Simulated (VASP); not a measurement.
Consider the following.

```yaml
crystal:
  lattice:
    - [0.00000, 3.48694, 3.48694]
    - [3.48694, 0.00000, 3.48694]
    - [3.48694, 3.48694, 0.00000]
  atoms:
    - { symbol: Cs, position: [0.00000, 0.00000, 0.00000] }
    - { symbol: Cl, position: [0.50000, 0.50000, 0.50000] }
```

All values below come from PBE GGA with D3 dispersion (Becke-Johnson damping), VASP's PBE PAW potentials (set 64) (plane waves; VASP). Run with 400 eV cut-off, Gaussian smearing of 0.050 eV, potentials Cs_sv Cl.

Unless said otherwise, spin-orbit coupling is left out, though it shifts the bands of the heavy elements here.

**Question.** Give the energies of bands 3 to 11 at the high-symmetry points, in eV from the valence-band maximum.

**Answer.** 
```tsv
band	Γ	X	U	L	W
3	-5.64	-6.07	-6.00	-5.75	-5.95
4	-5.64	-5.81	-5.79	-5.65	-5.95
5	-5.64	-5.81	-5.75	-5.65	-5.67
6	-0.02	-0.01	-0.27	-0.66	-0.42
7	-0.02	0.00	-0.18	-0.38	-0.03
8	-0.02	0.00	-0.03	-0.38	-0.03
9	4.95	5.50	6.21	6.98	6.89
10	7.03	7.39	7.98	7.85	6.89
11	7.03	8.97	8.12	8.75	8.09
```

The gap is indirect, 4.95 eV, from the valence maximum at X to the conduction minimum at Γ.

The structure comes from a measured CsCl entry (Fm-3m) of the Crystallography Open Database, whose conditions weren't checked. It was relaxed first.
